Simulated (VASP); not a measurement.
Consider the following.

```
NbC
1.0
    0.00000     2.17960     2.22408
    2.17960     0.00000     2.22408
    2.17960     2.17960     0.00000
Nb C
1 1
Direct
  0.00000   0.00000   0.00000
  0.50000   0.50000   0.50000
```

Computed with PBEsol GGA, VASP's PBE PAW potentials (set 64) (plane waves; VASP). Numerical set-up: 600 eV cut-off, 14×14×14 Γ-centred mesh, first-order Methfessel-Paxton smearing of 0.10 eV, potentials Nb_sv C.

Q: Give the stress tensor in GPa (positive for a compressed cell).

A: 
```
18.79   0.00   0.00
 0.00  18.79   0.00
 0.00   0.00   5.18
```
The pressure is its mean diagonal, 14.25 GPa.

The compound is NbC in the rock salt structure. This cell was strained or had an atom moved on purpose. The electron count is odd and the run is not spin-polarised, which forces a metal.
